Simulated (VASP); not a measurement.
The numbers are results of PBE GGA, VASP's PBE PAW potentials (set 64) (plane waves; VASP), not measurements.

Input for VASP

### INCAR
```
# general
SYSTEM  = PbI2
PREC    = Accurate
ENCUT   = 400   # plane-wave cut-off (eV)
LREAL   = .False.   # projection in real space or not
LASPH   = .True.   # aspherical one-centre terms

# electronic loop
EDIFF   = 1E-6   # SCF stop (eV)
NELM    = 100   # most electronic steps
ALGO    = Normal
LMAXMIX = 4

# smearing
ISMEAR  = 0
SIGMA   = 0.05

# functional
GGA     = PE   # PBE

# ions
IBRION  = 2
NSW     = 60   # most ionic steps
ISIF    = 3
EDIFFG  = -0.02   # ionic stop

# output
LWAVE   = .False.
LCHARG  = .False.
```

### KPOINTS
```
Automatic mesh
0
Gamma
5 5 3
0 0 0
```

**POSCAR**
```
PbI2
1.0
  2.3392206348  -4.0516491602   0.0000000000
  2.3392206348   4.0516491602   0.0000000000
  0.0000000000   0.0000000000   7.6708364372
Pb I
1 2
Cart
  0.0000000000   0.0000000000   7.6708364372
  2.3392206348   1.3505524212   1.8597393434
  2.3392206348  -1.3505524212   5.8110970938
```

POTCAR, in this order: Pb_d I (PBE.64 set). Program: vasp_std.

Output of the run:

### OUTCAR
```
 ion  position               nearest neighbor table
   1  0.000  0.000  0.000-   2 3.28   3 3.28   3 3.28   2 3.28   3 3.28   2 3.28
   2  0.333  0.667  0.242-   1 3.28   1 3.28   1 3.28
   3  0.667  0.333  0.758-   1 3.28   1 3.28   1 3.28
  LATTYP: Found a hexagonal cell.
 ALAT       =     4.6784414174
 C/A-ratio  =     1.6396136561
 Subroutine PRICEL returns:
 Original cell was already a primitive cell.
 Subroutine GETGRP returns: Found 12 space group operations
The static configuration has the point symmetry D_3d.
The dynamic configuration has the point symmetry D_3d.
 Subroutine INISYM returns: Found 12 space group operations
 Subroutine IBZKPT returns following result:
 Found     12 irreducible k-points:

 Following reciprocal coordinates:
            Coordinates               Weight
  0.000000  0.000000  0.000000      1.000000
  0.200000 -0.000000  0.000000      6.000000
  0.400000 -0.000000  0.000000      6.000000
  0.200000  0.200000  0.000000      6.000000
  0.400000  0.200000  0.000000      6.000000
  0.000000  0.000000  0.333333      2.000000
  0.200000 -0.000000  0.333333      6.000000
 -0.000000  0.200000  0.333333      6.000000
  0.400000 -0.000000  0.333333      6.000000
 -0.000000  0.400000  0.333333      6.000000
  0.200000  0.200000  0.333333     12.000000
  0.400000  0.200000  0.333333     12.000000
   k-points           NKPTS =     12   k-points in BZ     NKDIM =     12   number of bands    NBANDS=     18
   number of dos      NEDOS =    301   number of ions     NIONS =      3
   total plane-waves  NPLWV =  51200
   dimension x,y,z NGX =    32 NGY =   32 NGZ =   50
   dimension x,y,z NGXF=    64 NGYF=   64 NGZF=  100
   ions per type =               1   2
   PREC   = accura    normal or accurate (medium, high low for compatibility)
   ISTART =      0    job   : 0-new  1-cont  2-samecut
   ICHARG =      2    charge: 1-file 2-atom 10-const
   ISPIN  =      1    spin polarized calculation?
   LNONCOLLINEAR =      F non collinear calculations
   LSORBIT =      F    spin-orbit coupling
   INIWAV =      1    electr: 0-lowe 1-rand  2-diag
   ENCUT  =  400.0 eV  29.40 Ry    5.42 a.u.   7.63  7.63 12.51*2*pi/ulx,y,z
   NELM   =    100;   NELMIN=  2; NELMDL= -5     # of ELM steps
   EDIFF  = 0.1E-05   stopping-criterion for ELM
   LREAL  =      F    real-space projection
   NLSPLINE    = F    spline interpolate recip. space projectors
   LMAXMIX     =    4 max onsite mixed and CHGCAR
   VOSKOWN=      0    Vosko Wilk Nusair interpolation
   EDIFFG = -.2E-01   stopping-criterion for IOM
   NSW    =     60    number of steps for IOM
   NBLOCK =      1;   KBLOCK =     60    inner block; outer block
   IBRION =      2    ionic relax: 0-MD 1-quasi-New 2-CG
   NFREE  =      1    steps in history (QN), initial steepest desc. (CG)
   ISIF   =      3    stress and relaxation
   ISYM   =      2    0-nonsym 1-usesym 2-fastsym
   TEIN   =    0.0    initial temperature
   TEBEG  =    0.0;   TEEND  =   0.0 temperature during run
   SMASS  =  -3.00    Nose mass-parameter (am)
   PSTRESS=    0.0 pullay stress
   NELECT =      28.0000    total number of electrons
   EFERMI =   0.00;   METHOD = LEGACY
   ISMEAR =     0;   SIGMA  =   0.05  broadening in eV -4-tet -1-fermi 0-gaus
   IALGO  =     38    algorithm
   LDIAG  =      T    sub-space diagonalisation (order eigenvalues)
   IMIX   =      4    mixing-type and parameters
     AMIX     =   0.40;   BMIX     =  1.00
     AMIX_MAG =   1.60;   BMIX_MAG =  1.00
     AMIN     =   0.10
   GGA     = PE    functional components
   VOSKOWN =     0    Vosko Wilk Nusair interpolation
   LHFCALC =     F    Hartree Fock is set to
   LHFONE  =     F    Hartree Fock one center treatment
   AEXX    =    0.0000 exact exchange contribution
...
```

File OSZICAR:
```
       N       E                     dE             d eps       ncg     rms          rms(c)
DAV:   1     0.215580351815E+03    0.21558E+03   -0.10133E+04   440   0.109E+03
DAV:   2     0.869720423144E+01   -0.20688E+03   -0.20270E+03   568   0.300E+02
DAV:   3    -0.825213555823E+01   -0.16949E+02   -0.16858E+02   494   0.938E+01
DAV:   4    -0.884139158722E+01   -0.58926E+00   -0.58848E+00   606   0.248E+01
DAV:   5    -0.885108814629E+01   -0.96966E-02   -0.96955E-02   516   0.227E+00    0.314E+00
DAV:   6    -0.862367823109E+01    0.22741E+00   -0.57141E-01   528   0.519E+00    0.214E+00
DAV:   7    -0.861603243020E+01    0.76458E-02   -0.21704E-01   506   0.238E+00    0.110E+00
DAV:   8    -0.861926088527E+01   -0.32285E-02   -0.27365E-02   440   0.157E+00    0.236E-01
DAV:   9    -0.861919062434E+01    0.70261E-04   -0.46755E-03   474   0.551E-01    0.994E-02
DAV:  10    -0.861933137022E+01   -0.14075E-03   -0.57030E-04   462   0.194E-01    0.329E-02
DAV:  11    -0.861935726270E+01   -0.25892E-04   -0.68985E-05   474   0.503E-02    0.140E-02
DAV:  12    -0.861935829468E+01   -0.10320E-05   -0.13644E-05   516   0.217E-02    0.518E-03
DAV:  13    -0.861935846776E+01   -0.17307E-06   -0.11902E-06   386   0.616E-03
   1 F= -.86193585E+01 E0= -.86193585E+01  d E =-.861936E+01
```

### OUTCAR
```
------------------------ aborting loop because EDIFF is reached ----------------------------------------
  FORCE on cell =-STRESS in cart. coord.  units (eV):
  Direction    XX          YY          ZZ          XY          YZ          ZX
  --------------------------------------------------------------------------------------
  Total       -0.0446258     -0.0446258     -0.0233005     -0.0000000     -0.0000000      0.0000000
  in kB       -0.4917237     -0.4917237     -0.2567438     -0.0000000     -0.0000000      0.0000000
  external PRESSURE =      -0.4133971 kB  Pullay stress =       0.0000000 kB
  volume of cell :      145.40
      direct lattice vectors                 reciprocal lattice vectors
     2.339220635 -4.051649160  0.000000000     0.213746404 -0.123406539  0.000000000
     2.339220635  4.051649160  0.000000000     0.213746404  0.123406539  0.000000000
     0.000000000  0.000000000  7.670836437     0.000000000  0.000000000  0.130363880
  FREE ENERGIE OF THE ION-ELECTRON SYSTEM (eV)
  ---------------------------------------------------
  free  energy   TOTEN  =        -8.6193584678 eV

  energy  without entropy=       -8.6193584678  energy(sigma->0) =       -8.61935847

 reached required accuracy - stopping structural energy minimisation
```
(Selected blocks of OUTCAR.)

OUTCAR:
```
 val. band max:        1.1551754992   @ k =   0.2000  -0.0000   0.3333

 cond. band min:       3.6165318424   @ k =   0.0000   0.0000   0.3333


 Fermi energy:         1.4059971049

 k-point     1 :       0.0000    0.0000    0.0000
  band No.  band energies     occupation
      1     -14.7603      2.00000
      2     -14.7603      2.00000
      3     -14.7555      2.00000
      4     -14.7469      2.00000
      5     -14.7469      2.00000
      6     -10.4657      2.00000
      7      -9.9340      2.00000
      8      -5.3959      2.00000
      9       0.4218      2.00000
     10       0.4218      2.00000
     11       0.4614      2.00000
     12       0.5986      2.00000
     13       0.5995      2.00000
     14       0.5995      2.00000
     15       3.7266      0.00000
     16       4.6124      0.00000
     17       4.6124      0.00000
     18       7.2838      0.00000

 k-point     2 :       0.2000   -0.0000    0.0000
  band No.  band energies     occupation
      1     -14.7704      2.00000
      2     -14.7581      2.00000
      3     -14.7529      2.00000
      4     -14.7476      2.00000
      5     -14.7443      2.00000
      6     -10.3215      2.00000
      7      -9.8697      2.00000
      8      -5.5417      2.00000
      9      -0.6308      2.00000
     10      -0.0863      2.00000
     11       0.0099      2.00000
     12       0.6319      2.00000
     13       0.6881      2.00000
     14       1.1027      2.00000
     15       4.1442      0.00000
     16       4.7645      0.00000
     17       4.8773      0.00000
     18       7.7249      0.00000

 k-point     3 :       0.4000   -0.0000    0.0000
  band No.  band energies     occupation
      1     -14.7872      2.00000
      2     -14.7574      2.00000
      3     -14.7530      2.00000
      4     -14.7438      2.00000
      5     -14.7374      2.00000
      6     -10.0217      2.00000
      7      -9.7987      2.00000
      8      -5.8524      2.00000
      9      -1.2724      2.00000
...
```

Without a dispersion term in the relaxation, distances and binding between the weakly bound layers, chains or molecules are unreliable, and so is what depends on them. Unless said otherwise, spin-orbit coupling is left out, though it shifts the bands of the heavy elements here.

The compound is PbI2 in the 1T layered structure. It was relaxed first, which changed the volume by +16 %. The start is the result of an earlier pass.
